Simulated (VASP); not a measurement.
# LiTeO3 (Pm-3m) in VASP: relaxation of cell and atoms with r2SCAN

Aim: the relaxation of cell and atoms of LiTeO3 with r2SCAN.

Program: VASP 6.6.1. These are calculated values, not measurements. Logs are shortened: lines on timing, memory, paths and dates and some standing lists are left out, and cuts for length are marked.

**1. The cell of the first run**

It takes space group Pm-3m (No. 221, cubic). Conventional cell: a = 3.720 Å, b = 3.720 Å, c = 3.720 Å, α = 90.00°, β = 90.00°, γ = 90.00°. Within 3.5 Å of Li (site symmetry m-3m) lie 12 O at 2.63 Å and 8 Te at 3.22 Å. Te (site symmetry m-3m) has 6 O at 1.86 Å within 2.5 Å. Within 2.5 Å of O (site symmetry 4/mmm) lie 2 Te at 1.86 Å.

**2. Relaxation of cell and atoms, r2SCAN**

POSCAR reads:

```
LiTeO3
1.0
    3.7200000000      0.0000000000      0.0000000000
    0.0000000000      3.7200000000      0.0000000000
    0.0000000000      0.0000000000      3.7200000000
Li Te O
1 1 3
Direct
    0.0000000000      0.0000000000      0.0000000000
    0.5000000000      0.5000000000      0.5000000000
    0.5000000000      0.5000000000      0.0000000000
    0.0000000000      0.5000000000      0.5000000000
    0.5000000000      0.0000000000      0.5000000000
```

INCAR.step1 reads:

```
PREC = Accurate
ENCUT = 600
ISMEAR = -1
SIGMA = 0.05
LREAL = F
LASPH = T
NELM = 100
GGA = PE
ALGO = Normal
EDIFF = 1E-4
LWAVE = T
LCHARG = F
```

INCAR.step2 reads:

```
PREC = Accurate
ENCUT = 600
EDIFF = 1E-6
ISMEAR = -1
SIGMA = 0.05
LREAL = F
LASPH = T
NELM = 100
ALGO = Normal
ISIF = 3
LWAVE = F
LCHARG = F
METAGGA = R2SCAN
LMIXTAU = T
IBRION = 2
NSW = 60
EDIFFG = -0.01
ISTART = 1
```

KPOINTS reads:

```
Automatic mesh
0
Gamma
  6 6 6
```

Potentials or basis: VASP PAW PBE potentials, release 64 (Li_sv, Te, O).

On the command line:

```
$ cat potpaw_PBE.64/Li_sv/POTCAR potpaw_PBE.64/Te/POTCAR potpaw_PBE.64/O/POTCAR > POTCAR
$ cp INCAR.step1 INCAR
$ mpirun -np 1 vasp_std > vasp.out
$ cp INCAR.step2 INCAR
$ mpirun -np 1 vasp_std > vasp.out
```

OUTCAR:

```text
PREC = Accurate
   ENCUT = 600
   EDIFF = 1E-6
   ISMEAR = -1
   LREAL = F
   LASPH = T
   NELM = 100
   ISIF = 3
   METAGGA = R2SCAN
   IBRION = 2
   NSW = 60
   EDIFFG = -0.01
   ISTART = 1

 ion  position               nearest neighbor table
   1  0.000  0.000  0.000-
   2  0.500  0.500  0.500-   3 1.86   4 1.86   5 1.86   3 1.86   5 1.86   4 1.86
   3  0.500  0.500  0.000-   2 1.86   2 1.86
   4  0.000  0.500  0.500-   2 1.86   2 1.86
   5  0.500  0.000  0.500-   2 1.86   2 1.86

  LATTYP: Found a simple cubic cell.
 ALAT       =     3.7200000000

  Lattice vectors:

 A1 = (   3.7200000000,   0.0000000000,   0.0000000000)
 A2 = (   0.0000000000,   3.7200000000,   0.0000000000)
 A3 = (   0.0000000000,   0.0000000000,   3.7200000000)

Analysis of symmetry for initial positions (statically):
=====================================================================
 Subroutine PRICEL returns:
 Original cell was already a primitive cell.

 Routine SETGRP: Setting up the symmetry group for a
 simple cubic supercell.

 Subroutine GETGRP returns: Found 48 space group operations
 (whereof 48 operations were pure point group operations)
 out of a pool of 48 trial point group operations.

The static configuration has the point symmetry O_h .

Analysis of symmetry for dynamics (positions and initial velocities):
=====================================================================
 Subroutine PRICEL returns:
 Original cell was already a primitive cell.

 Routine SETGRP: Setting up the symmetry group for a
 simple cubic supercell.

 Subroutine GETGRP returns: Found 48 space group operations
 (whereof 48 operations were pure point group operations)
 out of a pool of 48 trial point group operations.

The dynamic configuration has the point symmetry O_h .

 Subroutine INISYM returns: Found 48 space group operations
 (whereof 48 operations are pure point group operations),
 and found     1 'primitive' translations

----------------------------------------------------------------------------------------

                                     Primitive cell

  volume of cell :      51.4788

  direct lattice vectors                    reciprocal lattice vectors
     3.720000000  0.000000000  0.000000000     0.268817204  0.000000000  0.000000000
     0.000000000  3.720000000  0.000000000     0.000000000  0.268817204  0.000000000
     0.000000000  0.000000000  3.720000000     0.000000000  0.000000000  0.268817204

  length of vectors
     3.720000000  3.720000000  3.720000000     0.268817204  0.268817204  0.268817204

  position of ions in fractional coordinates (direct lattice)
     0.000000000  0.000000000  0.000000000
     0.500000000  0.500000000  0.500000000
     0.500000000  0.500000000  0.000000000
     0.000000000  0.500000000  0.500000000
     0.500000000  0.000000000  0.500000000

  ion indices of the primitive-cell ions
   primitive index   ion index
                 1           1
                 2           2
                 3           3
                 4           4
                 5           5

----------------------------------------------------------------------------------------

 KPOINTS: Automatic mesh

Automatic generation of k-mesh.
 Grid dimensions read from file:
 generate k-points for:    6    6    6

 Generating k-lattice:

  Cartesian coordinates                     Fractional coordinates (reciprocal lattice)
     0.044802867  0.000000000  0.000000000     0.166666667  0.000000000  0.000000000
     0.000000000  0.044802867  0.000000000     0.000000000  0.166666667  0.000000000
     0.000000000  0.000000000  0.044802867     0.000000000  0.000000000  0.166666667

  Length of vectors
     0.044802867  0.044802867  0.044802867

  Shift w.r.t. Gamma in fractional coordinates (k-lattice)
     0.000000000  0.000000000  0.000000000

 Subroutine IBZKPT returns following result:
 ===========================================

 Found     20 irreducible k-points:

 Following reciprocal coordinates:
            Coordinates               Weight
  0.000000  0.000000  0.000000      1.000000
  0.166667  0.000000  0.000000      6.000000
  0.333333  0.000000  0.000000      6.000000
  0.500000  0.000000  0.000000      3.000000
  0.166667  0.166667  0.000000     12.000000
  0.333333  0.166667  0.000000     24.000000
[... 12 lines left out ...]
  0.500000  0.500000  0.333333      6.000000
  0.500000  0.500000  0.500000      1.000000
   k-points           NKPTS =     20   k-points in BZ     NKDIM =     20   number of bands    NBANDS=     17
   number of dos      NEDOS =    301   number of ions     NIONS =      5
   total plane-waves  NPLWV =  27000
   dimension x,y,z NGX =    30 NGY =   30 NGZ =   30
   dimension x,y,z NGXF=    60 NGYF=   60 NGZF=   60
   ions per type =               1   1   3
   NGX,Y,Z   is equivalent  to a cutoff of  13.41, 13.41, 13.41 a.u.
   NGXF,Y,Z  is equivalent  to a cutoff of  26.81, 26.81, 26.81 a.u.
 SYSTEM =  unknown system
   PREC   = accura    normal or accurate (medium, high low for compatibility)
   ISTART =      1    job   : 0-new  1-cont  2-samecut
   ICHARG =      0    charge: 1-file 2-atom 10-const
   ISPIN  =      1    spin polarized calculation?
   LNONCOLLINEAR =      F non collinear calculations
   LSORBIT =      F    spin-orbit coupling
   LASPH  =      T    aspherical Exc in radial PAW
   ENCUT  =  600.0 eV  44.10 Ry    6.64 a.u.   7.43  7.43  7.43*2*pi/ulx,y,z
   NELM   =    100;   NELMIN=  2; NELMDL=  0     # of ELM steps
   EDIFF  = 0.1E-05   stopping-criterion for ELM
   LREAL  =      F    real-space projection
   EDIFFG = -.1E-01   stopping-criterion for IOM
   NSW    =     60    number of steps for IOM
   IBRION =      2    ionic relax: 0-MD 1-quasi-New 2-CG
   NFREE  =      1    steps in history (QN), initial steepest desc. (CG)
   ISIF   =      3    stress and relaxation
   ISYM   =      2    0-nonsym 1-usesym 2-fastsym
   POTIM  = 0.5000    time-step for ionic-motion
   TEBEG  =    0.0;   TEEND  =   0.0 temperature during run
   PSTRESS=    0.0 pullay stress
   NELECT =      27.0000    total number of electrons
   NUPDOWN=      -1.0000    fix difference up-down
   EMIN   =  10.00;   EMAX   =-10.00  energy-range for DOS
   EFERMI =   0.00;   METHOD = LEGACY
   ISMEAR =    -1;   SIGMA  =   0.05  broadening in eV -4-tet -1-fermi 0-gaus
   EFERMI_NEDOS =   21; number of points for ismear=-14 and -15
   IALGO  =     38    algorithm
   IMIX   =      4    mixing-type and parameters
     AMIX     =   0.40;   BMIX     =  1.00
     AMIX_MAG =   1.60;   BMIX_MAG =  1.00
  volume/ion in A,a.u.               =      10.30        69.48
  Fermi-wavevector in a.u.,A,eV,Ry     =   1.320241  2.494893 23.715441  1.743036
  Thomas-Fermi vector in A             =   2.450081
   LORBIT       =      0    0 simple, 1 ext, 2 COOP (PROOUT), +10 PAW based schemes
   METAGGA = R2SCAN    functional components
   LHFCALC =     F    Hartree Fock is set to
   AEXX    =    0.0000 exact exchange contribution
   IVDW    =     0    specifies the selected vdW correction
   LEPSILON=     F    determine dielectric tensor
   LRPA    =     F    only Hartree local field effects (RPA)
 conjugate gradient relaxation of ions
 non-spin polarized calculation
  energy-cutoff  :      600.00
  volume of cell :       51.48
 maximum number of plane-waves:      1743
 NGX is ok and might be reduce to    30
   NGX = 15   NGY = 15   NGZ = 15

--------------------------------------- Ionic step        1  -------------------------------------------

 number of electron      26.9999994 magnetization

 Free energy of the ion-electron system (eV)
  ---------------------------------------------------
  ext. energy  EPLUGINS =         0.00000000
  ---------------------------------------------------
  free energy    TOTEN  =       -49.76165274 eV

  energy without entropy =      -49.75046810  energy(sigma->0) =      -49.75606042

 E-fermi :  10.7819     XC(G=0): -11.2532

 val. band max:       10.7749956311   @ k =   0.3333   0.3333   0.1667
 cond. band min:      10.9188396425   @ k =   0.5000   0.1667   0.0000
 fundamental gap:      0.1438440114
 Fermi energy:        10.7819492842

 k-point     1 :       0.0000    0.0000    0.0000
  band No.  band energies     occupation
      1     -41.0698      2.00000
      2     -16.8466      2.00000
      3     -12.2162      2.00000
      4     -12.2162      2.00000
      5      -3.0192      2.00000
      6      -3.0192      2.00000
[... 9 lines left out ...]
     16      18.2806      0.00000
     17      18.2809      0.00000

 k-point     2 :       0.1667    0.0000    0.0000
  band No.  band energies     occupation
      1     -41.0696      2.00000
      2     -16.6798      2.00000
      3     -12.6362      2.00000
      4     -12.2072      2.00000
      5      -2.9269      2.00000
      6      -2.9269      2.00000
[... 915 lines left out ...]
 POSITION                                       TOTAL-FORCE (eV/Angst)
 -----------------------------------------------------------------------------------
      0.00000      0.00000      0.00000        -0.000000     -0.000000      0.000000
      2.00317      2.00317      2.00317         0.000000     -0.000000      0.000000
      2.00317      2.00317      0.00000        -0.000000     -0.000000      0.000000
      0.00000      2.00317      2.00317         0.000000      0.000000      0.000000
      2.00317      0.00000      2.00317        -0.000000      0.000000      0.000000
 -----------------------------------------------------------------------------------
    total drift:                                0.000000      0.000000     -0.000000

  FREE ENERGIE OF THE ION-ELECTRON SYSTEM (eV)
  ---------------------------------------------------
  free  energy   TOTEN  =       -51.6158104011 eV

  energy  without entropy=      -51.6045366704  energy(sigma->0) =      -51.61017354

--------------------------------------- Ionic step        5  -------------------------------------------

 number of electron      26.9999971 magnetization

 Free energy of the ion-electron system (eV)
  ---------------------------------------------------
  ext. energy  EPLUGINS =         0.00000000
  ---------------------------------------------------
  free energy    TOTEN  =       -51.61617606 eV

  energy without entropy =      -51.60491710  energy(sigma->0) =      -51.61054658

 E-fermi :   5.5621     XC(G=0): -10.1776

 val. band max:        5.5460255788   @ k =   0.3333   0.3333   0.1667
 cond. band min:       5.7372609884   @ k =   0.5000   0.1667   0.0000
 fundamental gap:      0.1912354097
 Fermi energy:         5.5621287437

 k-point     1 :       0.0000    0.0000    0.0000
  band No.  band energies     occupation
      1     -43.4218      2.00000
      2     -17.3219      2.00000
      3     -14.0529      2.00000
      4     -14.0529      2.00000
      5      -4.0435      2.00000
      6      -4.0434      2.00000
[... 9 lines left out ...]
     16      14.6948      0.00000
     17      14.6948      0.00000

 k-point     2 :       0.1667    0.0000    0.0000
  band No.  band energies     occupation
      1     -43.4217      2.00000
      2     -17.1907      2.00000
      3     -14.2931      2.00000
      4     -14.0482      2.00000
      5      -4.4512      2.00000
      6      -3.9767      2.00000
[... 382 lines left out ...]
 VOLUME and BASIS-vectors are now :
 -----------------------------------------------------------------------------
  energy-cutoff  :      600.00
  volume of cell :       64.03
      direct lattice vectors                 reciprocal lattice vectors
     4.000618081  0.000000000  0.000000000     0.249961376 -0.000000000  0.000000000
     0.000000000  4.000618081  0.000000000    -0.000000000  0.249961376 -0.000000000
    -0.000000000  0.000000000  4.000618081    -0.000000000 -0.000000000  0.249961376

 POSITION                                       TOTAL-FORCE (eV/Angst)
 -----------------------------------------------------------------------------------
      0.00000      0.00000      0.00000        -0.000000     -0.000000      0.000000
      2.00031      2.00031      2.00031         0.000000     -0.000000      0.000000
      2.00031      2.00031      0.00000        -0.000000     -0.000000      0.000000
      0.00000      2.00031      2.00031         0.000000      0.000000      0.000000
      2.00031      0.00000      2.00031        -0.000000      0.000000      0.000000
 -----------------------------------------------------------------------------------
    total drift:                                0.000000      0.000000     -0.000000

  FREE ENERGIE OF THE ION-ELECTRON SYSTEM (eV)
  ---------------------------------------------------
  free  energy   TOTEN  =       -51.6161760616 eV

  energy  without entropy=      -51.6049171031  energy(sigma->0) =      -51.61054658

 reached required accuracy - stopping structural energy minimisation
```

Wall time 3.3 min (1 thread of Intel Xeon 6975P-C (Granite Rapids), shared host); peak memory 0.19 GiB.

What came out:

```yaml
Free_energy: -51.6162 eV
Relaxed_volume: 12.81 Å³/atom
Relaxed_cell: a = 4.001 Å, b = 4.001 Å, c = 4.001 Å, α = 90.00°, β = 90.00°, γ = 90.00°
Space_group_after_relaxing_to_0.1_Å: Pm-3m (No. 221)
Energy_gained_by_relaxing: 370.9 meV/atom
Ionic_steps: 5
Pressure_after_relaxing: 0.1 GPa
Band_gap_on_the_k_mesh: zero (an odd number of electrons rules out a gap without spin polarisation)
```

The path:
```csv
step,energy change (eV),largest force (eV/Å),pressure (GPa),volume (Å³)
1,0.0000,0.0000,58.02,51.48
2,0.0595,0.0000,-23.40,84.56
3,-1.8497,0.0000,-1.92,64.88
4,-1.8542,0.0000,-0.55,64.31
5,-1.8545,0.0000,0.12,64.03
```

Final structure:
```xyz
5
Lattice="4.0006 0.0000 0.0000 0.0000 4.0006 0.0000 0.0000 0.0000 4.0006" Properties=species:S:1:pos:R:3 pbc="T T T"
Li    0.0000    0.0000    0.0000
Te    2.0003    2.0003    2.0003
O     2.0003    2.0003    0.0000
O     0.0000    2.0003    2.0003
O     2.0003    0.0000    2.0003
```

Caveat: the cutoff is under 1.25 times the usual one of these potentials, so pressure, stress and relaxed cells hold a basis-set (Pulay) error; the volume moved by over 15 % at a fixed basis, so the end points are rough; the PAW data sets were made with another functional, which shifts forces and pressure a little; spin-orbit coupling is left out, which moves the levels of the heavy elements; an odd number of electrons without spin polarisation forces a metal; a magnetic or distorted state may lie lower.
